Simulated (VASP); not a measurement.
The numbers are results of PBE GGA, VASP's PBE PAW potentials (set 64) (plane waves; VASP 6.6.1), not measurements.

The input files of a VASP run:

**INCAR**
```
SYSTEM = B31N32
PREC = Normal; ENCUT = 400; LREAL = Auto
LASPH = .TRUE.; ISYM = 0; NELECT = 251.0
EDIFF = 1E-5; NELM = 100; NELMIN = 4
ALGO = Fast
ISMEAR = 0; SIGMA = 0.05
GGA = PE
ISPIN = 2; MAGMOM = 63*0.0159; NUPDOWN = 1
IBRION = 2; NSW = 60; ISIF = 2
EDIFFG = -0.03
LWAVE = .TRUE.; LCHARG = .FALSE.; LORBIT = 10
```

KPOINTS:
```
kpoints
0
gamma
1 1 1
0 0 0
```

**POSCAR**
```
B31N32
1
    7.2488848259     0.0000000000     0.0000000000
    0.0000000000     7.2488848259     0.0000000000
   -0.0000000000    -0.0000000000     7.2488848259
B N
31 32
Direct
  0.5000000000   0.0000000000   0.0000000000
  0.7500000000   0.2500000000   0.0000000000
  0.7500000000   0.0000000000   0.2500000000
  0.0000000000   0.0000000000   0.0000000000
  0.2500000000   0.2500000000   0.0000000000
  0.5000000000   0.5000000000   0.0000000000
  0.7500000000   0.7500000000   0.0000000000
  0.2500000000   0.0000000000   0.2500000000
  0.5027990000   0.2568010000   0.2518910000
  0.7431490000   0.4940840000   0.2509450000
  0.5000000000   0.0000000000   0.5000000000
  0.7441190000   0.2469870000   0.4942700000
  0.7500000000   0.0000000000   0.7500000000
  0.0000000000   0.5000000000   0.0000000000
  0.2500000000   0.7500000000   0.0000000000
  0.0000000000   0.2500000000   0.2500000000
  0.2494390000   0.5006050000   0.2510590000
  0.5020570000   0.7566080000   0.2529940000
  0.0000000000   0.0000000000   0.5000000000
  0.2433970000   0.2446250000   0.4964780000
  0.7539510000   0.7458770000   0.4992010000
  0.2500000000   0.0000000000   0.7500000000
  0.4990230000   0.2521100000   0.7493740000
  0.7498040000   0.4956120000   0.7454940000
  0.0000000000   0.7500000000   0.2500000000
  0.0000000000   0.5000000000   0.5000000000
  0.2433220000   0.7557970000   0.4964760000
  0.0000000000   0.2500000000   0.7500000000
  0.2499470000   0.4936110000   0.7434810000
  0.5057240000   0.7504860000   0.7502920000
  0.0000000000   0.7500000000   0.7500000000
  0.6250000000   0.1250000000   0.1250000000
  0.8750000000   0.3750000000   0.1250000000
  0.8750000000   0.1250000000   0.3750000000
  0.1250000000   0.1250000000   0.1250000000
  0.3787780000   0.3756750000   0.1202730000
  0.6279950000   0.6183040000   0.1251820000
  0.8750000000   0.8750000000   0.1250000000
  0.3797080000   0.1264600000   0.3743830000
  0.6183380000   0.3700150000   0.3770100000
  0.8773430000   0.6298060000   0.3716110000
  0.6318420000   0.1194690000   0.6291040000
  0.8806610000   0.3780770000   0.6289370000
  0.8750000000   0.1250000000   0.8750000000
  0.1250000000   0.6250000000   0.1250000000
  0.3750000000   0.8750000000   0.1250000000
  0.1259300000   0.3751480000   0.3750930000
  0.3685730000   0.6208280000   0.3717210000
  0.6276320000   0.8746890000   0.3769150000
  0.1250000000   0.1250000000   0.6250000000
  0.3799040000   0.3682310000   0.6198080000
  0.6221070000   0.6255510000   0.6196640000
  0.8750000000   0.8750000000   0.6250000000
  0.3750000000   0.1250000000   0.8750000000
  0.6305630000   0.3752700000   0.8810440000
  0.8750000000   0.6250000000   0.8750000000
  0.1250000000   0.8750000000   0.3750000000
  0.1243460000   0.6199750000   0.6187610000
  0.3711040000   0.8732700000   0.6240880000
  0.1250000000   0.3750000000   0.8750000000
  0.3687540000   0.6221390000   0.8687360000
  0.6250000000   0.8750000000   0.8750000000
  0.1250000000   0.8750000000   0.8750000000
```

POTCAR, in this order: B N (PBE.64 set). Program: vasp_gam.

Output of the run:

**OSZICAR**
```
...
RMM:   5    -0.556593239381E+03    0.45497E-02   -0.23423E-02   632   0.389E-01    0.316E-01
RMM:   6    -0.556594123853E+03   -0.88447E-03   -0.58343E-03   632   0.195E-01    0.126E-01
RMM:   7    -0.556594182388E+03   -0.58535E-04   -0.13402E-03   638   0.799E-02    0.702E-02
RMM:   8    -0.556594175537E+03    0.68508E-05   -0.39205E-04   641   0.422E-02    0.364E-02
RMM:   9    -0.556594173171E+03    0.23664E-05   -0.98534E-05   593   0.217E-02
   3 F= -.55659417E+03 E0= -.55659412E+03  d E =-.197700E+01  mag=     1.0000
       N       E                     dE             d eps       ncg     rms          rms(c)
DAV:   1    -0.556743495364E+03   -0.14932E+00   -0.11125E+02   656   0.279E+01    0.209E+00
RMM:   2    -0.556847811021E+03   -0.10432E+00   -0.15368E+00   632   0.336E+00    0.120E+00
RMM:   3    -0.556853288830E+03   -0.54778E-02   -0.19091E-01   632   0.117E+00    0.823E-01
RMM:   4    -0.556848088357E+03    0.52005E-02   -0.45304E-02   633   0.494E-01    0.439E-01
RMM:   5    -0.556847130416E+03    0.95794E-03   -0.10819E-02   639   0.260E-01    0.204E-01
RMM:   6    -0.556847773985E+03   -0.64357E-03   -0.24188E-03   636   0.118E-01    0.101E-01
RMM:   7    -0.556847801610E+03   -0.27625E-04   -0.59046E-04   647   0.522E-02    0.526E-02
RMM:   8    -0.556847826937E+03   -0.25327E-04   -0.19905E-04   635   0.304E-02    0.236E-02
RMM:   9    -0.556847829348E+03   -0.24118E-05   -0.44868E-05   461   0.140E-02
   4 F= -.55684783E+03 E0= -.55684754E+03  d E =-.253656E+00  mag=     1.0000
       N       E                     dE             d eps       ncg     rms          rms(c)
DAV:   1    -0.556867954053E+03   -0.20127E-01   -0.60711E+00   736   0.653E+00    0.486E-01
RMM:   2    -0.556873467808E+03   -0.55138E-02   -0.83591E-02   632   0.785E-01    0.287E-01
RMM:   3    -0.556873809481E+03   -0.34167E-03   -0.10803E-02   632   0.279E-01    0.207E-01
RMM:   4    -0.556873491870E+03    0.31761E-03   -0.23684E-03   636   0.113E-01    0.115E-01
RMM:   5    -0.556873435487E+03    0.56382E-04   -0.62730E-04   636   0.610E-02    0.538E-02
RMM:   6    -0.556873474140E+03   -0.38653E-04   -0.13682E-04   609   0.283E-02    0.250E-02
RMM:   7    -0.556873476583E+03   -0.24425E-05   -0.33598E-05   426   0.119E-02
   5 F= -.55687348E+03 E0= -.55687330E+03  d E =-.279303E+00  mag=     1.0000
       N       E                     dE             d eps       ncg     rms          rms(c)
DAV:   1    -0.556919670942E+03   -0.46197E-01   -0.25781E+01   672   0.134E+01    0.981E-01
RMM:   2    -0.556944269497E+03   -0.24599E-01   -0.35489E-01   632   0.162E+00    0.556E-01
RMM:   3    -0.556945295323E+03   -0.10258E-02   -0.43445E-02   632   0.571E-01    0.347E-01
RMM:   4    -0.556945285932E+03    0.93918E-05   -0.11643E-02   637   0.240E-01    0.199E-01
RMM:   5    -0.556945060710E+03    0.22522E-03   -0.20007E-03   637   0.111E-01    0.858E-02
RMM:   6    -0.556945160407E+03   -0.99698E-04   -0.51021E-04   653   0.524E-02    0.426E-02
RMM:   7    -0.556945179834E+03   -0.19427E-04   -0.11265E-04   614   0.240E-02    0.156E-02
RMM:   8    -0.556945183990E+03   -0.41559E-05   -0.27710E-05   421   0.105E-02
   6 F= -.55694518E+03 E0= -.55694508E+03  d E =-.717074E-01  mag=     1.0000
       N       E                     dE             d eps       ncg     rms          rms(c)
DAV:   1    -0.556946933013E+03   -0.17532E-02   -0.59426E-01   736   0.204E+00    0.155E-01
RMM:   2    -0.556947510399E+03   -0.57739E-03   -0.84056E-03   632   0.249E-01    0.846E-02
RMM:   3    -0.556947534621E+03   -0.24222E-04   -0.10215E-03   632   0.879E-02    0.562E-02
RMM:   4    -0.556947531004E+03    0.36170E-05   -0.26431E-04   633   0.360E-02    0.344E-02
RMM:   5    -0.556947523597E+03    0.74067E-05   -0.47504E-05   474   0.174E-02
   7 F= -.55694752E+03 E0= -.55694742E+03  d E =-.740470E-01  mag=     1.0000
       N       E                     dE             d eps       ncg     rms          rms(c)
DAV:   1    -0.556958696245E+03   -0.11165E-01   -0.58094E+00   656   0.669E+00    0.511E-01
RMM:   2    -0.556964821735E+03   -0.61255E-02   -0.88330E-02   632   0.832E-01    0.281E-01
RMM:   3    -0.556965268204E+03   -0.44647E-03   -0.12493E-02   633   0.297E-01    0.204E-01
RMM:   4    -0.556964979098E+03    0.28911E-03   -0.26530E-03   637   0.122E-01    0.100E-01
RMM:   5    -0.556964973609E+03    0.54895E-05   -0.65303E-04   638   0.627E-02    0.425E-02
RMM:   6    -0.556965000035E+03   -0.26426E-04   -0.15421E-04   629   0.293E-02    0.248E-02
RMM:   7    -0.556965004605E+03   -0.45697E-05   -0.41755E-05   454   0.142E-02
   8 F= -.55696500E+03 E0= -.55696493E+03  d E =-.174810E-01  mag=     1.0000
       N       E                     dE             d eps       ncg     rms          rms(c)
DAV:   1    -0.556965621223E+03   -0.62119E-03   -0.17900E-01   720   0.117E+00    0.909E-02
RMM:   2    -0.556965804465E+03   -0.18324E-03   -0.27225E-03   632   0.146E-01    0.488E-02
RMM:   3    -0.556965817437E+03   -0.12972E-04   -0.38341E-04   633   0.521E-02    0.358E-02
RMM:   4    -0.556965808149E+03    0.92884E-05   -0.77649E-05   586   0.208E-02
   9 F= -.55696581E+03 E0= -.55696573E+03  d E =-.182846E-01  mag=     1.0000
       N       E                     dE             d eps       ncg     rms          rms(c)
DAV:   1    -0.556967155586E+03   -0.13381E-02   -0.10558E+00   672   0.293E+00    0.216E-01
RMM:   2    -0.556968200754E+03   -0.10452E-02   -0.17387E-02   632   0.370E-01    0.121E-01
RMM:   3    -0.556968248705E+03   -0.47951E-04   -0.24905E-03   632   0.133E-01    0.880E-02
RMM:   4    -0.556968185606E+03    0.63099E-04   -0.51013E-04   636   0.542E-02    0.466E-02
RMM:   5    -0.556968180626E+03    0.49799E-05   -0.11941E-04   631   0.276E-02    0.185E-02
RMM:   6    -0.556968183914E+03   -0.32872E-05   -0.31899E-05   438   0.128E-02
  10 F= -.55696818E+03 E0= -.55696808E+03  d E =-.237577E-02  mag=     1.0000
       N       E                     dE             d eps       ncg     rms          rms(c)
DAV:   1    -0.556968676967E+03   -0.49634E-03   -0.99840E-02   688   0.902E-01    0.661E-02
RMM:   2    -0.556968769484E+03   -0.92517E-04   -0.16344E-03   632   0.113E-01    0.368E-02
RMM:   3    -0.556968772032E+03   -0.25481E-05   -0.23540E-04   632   0.409E-02    0.270E-02
RMM:   4    -0.556968765512E+03    0.65201E-05   -0.48875E-05   520   0.168E-02
  11 F= -.55696877E+03 E0= -.55696867E+03  d E =-.295736E-02  mag=     1.0000
       N       E                     dE             d eps       ncg     rms          rms(c)
DAV:   1    -0.556969258126E+03   -0.48609E-03   -0.15479E-01   688   0.112E+00    0.803E-02
RMM:   2    -0.556969434576E+03   -0.17645E-03   -0.24923E-03   632   0.140E-01    0.430E-02
RMM:   3    -0.556969444433E+03   -0.98571E-05   -0.34091E-04   634   0.498E-02    0.273E-02
RMM:   4    -0.556969445107E+03   -0.67346E-06   -0.80158E-05   575   0.207E-02
  12 F= -.55696945E+03 E0= -.55696935E+03  d E =-.679595E-03  mag=     1.0000
       N       E                     dE             d eps       ncg     rms          rms(c)
DAV:   1    -0.556969444163E+03    0.27033E-06   -0.41523E-04   728   0.581E-02    0.872E-03
RMM:   2    -0.556969444999E+03   -0.83612E-06   -0.99698E-06   369   0.908E-03    0.409E-03
RMM:   3    -0.556969445133E+03   -0.13362E-06   -0.11857E-06   354   0.316E-03    0.230E-03
RMM:   4    -0.556969445136E+03   -0.36944E-08   -0.84216E-08   129   0.146E-03
  13 F= -.55696945E+03 E0= -.55696935E+03  d E =-.679624E-03  mag=     1.0000
       N       E                     dE             d eps       ncg     rms          rms(c)
DAV:   1    -0.556969602774E+03   -0.15764E-03   -0.48160E-02   688   0.617E-01    0.438E-02
RMM:   2    -0.556969654080E+03   -0.51306E-04   -0.70497E-04   632   0.740E-02    0.247E-02
RMM:   3    -0.556969660384E+03   -0.63037E-05   -0.10812E-04   585   0.267E-02    0.169E-02
RMM:   4    -0.556969658725E+03    0.16586E-05   -0.22964E-05   411   0.111E-02
  14 F= -.55696966E+03 E0= -.55696956E+03  d E =-.213589E-03  mag=     1.0000
```

### OUTCAR
```
------------------------ aborting loop because EDIFF is reached ----------------------------------------
  FORCE on cell =-STRESS in cart. coord.  units (eV):
  Direction    XX          YY          ZZ          XY          YZ          ZX
  --------------------------------------------------------------------------------------
  Total      -32.8042360    -32.8045796    -32.8510221     -2.2403227     -2.2861591      2.2201221
  in kB     -137.9834221   -137.9848673   -138.1802168     -9.4233988     -9.6161988      9.3384294
  external PRESSURE =    -138.0495020 kB  Pullay stress =       0.0000000 kB
  volume of cell :      380.90
      direct lattice vectors                 reciprocal lattice vectors
     7.248884826  0.000000000  0.000000000     0.137952254  0.000000000  0.000000000
     0.000000000  7.248884826  0.000000000     0.000000000  0.137952254  0.000000000
     0.000000000  0.000000000  7.248884826     0.000000000  0.000000000  0.137952254
  FREE ENERGIE OF THE ION-ELECTRON SYSTEM (eV)
  ---------------------------------------------------
  free  energy   TOTEN  =      -556.9696587249 eV

  energy  without entropy=     -556.9694660760  energy(sigma->0) =     -556.96956240

 total charge

# of ion       s       p       d       tot
------------------------------------------
    1        0.677   1.349   0.000   2.026
    2        0.672   1.350   0.000   2.022
    3        0.672   1.349   0.000   2.021
    4        0.671   1.346   0.000   2.016
    5        0.672   1.349   0.000   2.021
    6        0.668   1.344   0.000   2.012
    7        0.672   1.349   0.000   2.021
    8        0.671   1.348   0.000   2.019
    9        0.674   1.350   0.000   2.024
   10        0.674   1.350   0.000   2.024
   11        0.668   1.344   0.000   2.012
   12        0.674   1.355   0.000   2.030
   13        0.672   1.350   0.000   2.022
   14        0.677   1.349   0.000   2.026
   15        0.671   1.348   0.000   2.019
   16        0.672   1.350   0.000   2.021
   17        0.674   1.356   0.000   2.030
   18        0.674   1.356   0.000   2.030
   19        0.677   1.349   0.000   2.026
   20        0.674   1.350   0.000   2.024
   21        0.674   1.350   0.000   2.024
   22        0.672   1.349   0.000   2.021
   23        0.674   1.355   0.000   2.030
   24        0.674   1.355   0.000   2.030
   25        0.671   1.348   0.000   2.019
   26        0.668   1.344   0.000   2.012
   27        0.674   1.356   0.000   2.030
   28        0.672   1.350   0.000   2.022
   29        0.674   1.350   0.000   2.024
   30        0.674   1.350   0.000   2.024
   31        0.672   1.349   0.000   2.021
   32        1.232   2.655   0.000   3.888
   33        1.232   2.656   0.000   3.888
   34        1.231   2.668   0.000   3.899
   35        1.227   2.689   0.000   3.916
   36        1.223   2.701   0.000   3.924
   37        1.223   2.701   0.000   3.924
   38        1.227   2.689   0.000   3.916
   39        1.223   2.699   0.000   3.922
   40        1.260   2.553   0.000   3.814
   41        1.223   2.698   0.000   3.922
   42        1.223   2.699   0.000   3.922
   43        1.223   2.699   0.000   3.922
   44        1.227   2.686   0.000   3.914
   45        1.229   2.676   0.000   3.905
   46        1.229   2.676   0.000   3.905
   47        1.223   2.701   0.000   3.924
   48        1.255   2.560   0.000   3.815
   49        1.223   2.701   0.000   3.924
   50        1.232   2.655   0.000   3.887
   51        1.261   2.553   0.000   3.814
   52        1.261   2.553   0.000   3.814
   53        1.232   2.655   0.000   3.887
   54        1.231   2.667   0.000   3.899
   55        1.223   2.699   0.000   3.922
   56        1.231   2.667   0.000   3.899
   57        1.229   2.676   0.000   3.905
   58        1.223   2.701   0.000   3.924
   59        1.223   2.701   0.000   3.924
   60        1.232   2.655   0.000   3.888
   61        1.223   2.698   0.000   3.922
   62        1.232   2.655   0.000   3.887
   63        1.227   2.689   0.000   3.916
--------------------------------------------------
tot         60.248 127.182   0.000 187.430

 magnetization (x)

# of ion       s       p       d       tot
------------------------------------------
    1       -0.000   0.005   0.000   0.005
    2        0.000  -0.000   0.000  -0.000
    3       -0.000  -0.001   0.000  -0.001
    4        0.000  -0.000   0.000  -0.000
    5       -0.000  -0.001   0.000  -0.001
    6       -0.000  -0.001   0.000  -0.001
    7       -0.000  -0.001   0.000  -0.001
    8       -0.000  -0.002   0.000  -0.002
    9       -0.001  -0.002   0.000  -0.003
   10       -0.001  -0.002   0.000  -0.003
   11       -0.000  -0.001   0.000  -0.001
   12       -0.000   0.001   0.000   0.000
   13        0.000  -0.000   0.000  -0.000
   14       -0.000   0.005   0.000   0.005
   15       -0.000  -0.002   0.000  -0.002
   16       -0.000  -0.001   0.000  -0.001
   17       -0.003  -0.008   0.000  -0.011
   18       -0.003  -0.008   0.000  -0.011
...
```
(Selected blocks of OUTCAR.)

**CONTCAR**
```
B31N32
   1.00000000000000
     7.2488848259000003    0.0000000000000000    0.0000000000000000
     0.0000000000000000    7.2488848259000003    0.0000000000000000
     0.0000000000000000    0.0000000000000000    7.2488848259000003
  B               N
    31    32
Direct
     0.4988402531244465    0.9996442564106183    0.9993164024053950
     0.7496836493157577    0.2498204637720039    0.9988331420663837
     0.7499103583708981    0.9992200363053588    0.2493239233504086
     0.9997337502464794    0.9997549896216258    0.9991549177702621
     0.2498775667601854    0.2495576707168287    0.9997024973212741
     0.4998986682413559    0.4996073910509038    0.9992391922935921
     0.7498878102079257    0.7495468772714421    0.9997300885388517
     0.2496396363902708    0.0000908411271664    0.2490504429023604
     0.4971693898731920    0.2521341346580624    0.2513695190035186
     0.7472944999485646    0.5022217530658655    0.2513983137164382
     0.4998824686003431    0.9996358366115442    0.4992865426711552
     0.7481050270068640    0.2513185333059185    0.5008044561118030
     0.7497016066626270    0.0000863735788307    0.7491238987934720
     0.9998346736916610    0.5006265616168860    0.9993067785125030
     0.2496838932166890    0.7498001174216288    0.9988004633892009
     0.0002584782979845    0.2495946149214852    0.2493072611494048
     0.2504510561431392    0.4985572386903841    0.2498855311032558
     0.5009046416112545    0.7490108245896108    0.2498886333859149
     0.9998487537474532    0.9996476621533020    0.4982422621417460
     0.2518787764804115    0.2520446000556786    0.4966013322017576
     0.7473894137845858    0.7475554561895356    0.4966347328976458
     0.2499095426292317    0.9991679832478114    0.7493312116934832
     0.5013352604893618    0.2512962769709417    0.7475371307886260
     0.7481621360163102    0.4981595040526429    0.7475534782031278
     0.9993948149939933    0.7498302546928688    0.2490683390574444
     0.9998250590429479    0.4996002002977616    0.4993088883170312
     0.2504578535186675    0.7489794806290688    0.5003005331746597
     0.9994038227277097    0.2498129309538134    0.7491352454310600
     0.2519633151260063    0.5021716652356975    0.7467135725576022
     0.4972346690555760    0.7475431644874246    0.7467680622238954
     0.0003163731209586    0.7495776215320550    0.7493428063494025
     0.6274336216944147    0.1228848532213218    0.1234670044731686
     0.8766016626957317    0.3720250042859470    0.1234782511155232
     0.8772251723538687    0.1222627370173450    0.3732231719905003
     0.1252807191027882    0.1238828134262371    0.1247370481317649
     0.3752969303520147    0.3743994428558760    0.1247015127326558
     0.6250439273218671    0.6241426369077915    0.1247538805871945
     0.8755895713549942    0.8741891477076411    0.1247290717183687
     0.3752382235421337    0.1243918874425537    0.3746736548484732
     0.6375942716979894    0.3618008826533138    0.3629022883271991
     0.8750489230991711    0.6242029759851743    0.3747032261268153
     0.6250705359981018    0.1242760795639486    0.6245062413588481
     0.8751630013534832    0.3744153539273384    0.6245038961966537
     0.8755384963063493    0.1239514239965750    0.8749713572469762
     0.1240898285095012    0.6252623418230279    0.1235213673519810
     0.3741934271688439    0.8753682047037860    0.1235100883221204
     0.1252655936880194    0.3743996552175295    0.3747340229231216
     0.3629811038358094    0.6364928101281497    0.3623836448731082
     0.6250772073070735    0.8741934052602433    0.3747414313265368
     0.1239871606252198    0.1228387377166873    0.6269011050621759
     0.3633951695504321    0.3616978701142377    0.6370174596494381
     0.6377643227616729    0.6361350752784402    0.6371111189849101
     0.8766478821996356    0.8754781953999797    0.6268806269459367
     0.3737785296863313    0.1222100391161109    0.8766625037790121
     0.6250756292743780    0.3743992072444724    0.8745699727624658
     0.8772474495857158    0.6256898233055743    0.8766764312841732
     0.1240969756749495    0.8753872668614697    0.3736281628827519
     0.1253016294046594    0.6241179512495780    0.6244752876420064
     0.3753213647085311    0.8741687319216970    0.6244735420520295
     0.1240258324899243    0.3720075356553419    0.8760476495863719
     0.3752949735361710    0.6241687162200475    0.8744254274749431
     0.6274547137253704    0.8754767252707693    0.8760791383538149
     0.1253079309520182    0.8741771532870501    0.8750358143662956
```

At this cut-off the stress carries a Pulay error, which pulls relaxed volumes low. The cell is charged, with a uniform compensating background: the total energy holds no correction for the interaction of periodic images, and the pressure also depends on the arbitrary zero of the potential, so it isn't a physical pressure of the defective crystal. The supercell is sampled at Γ alone, which is coarse: total energies, pressure and levels can be off, energies of defects by several tenths of an eV.

The cell is a supercell with a defect, built from BN (zinc blende): vac_B, charge +2.
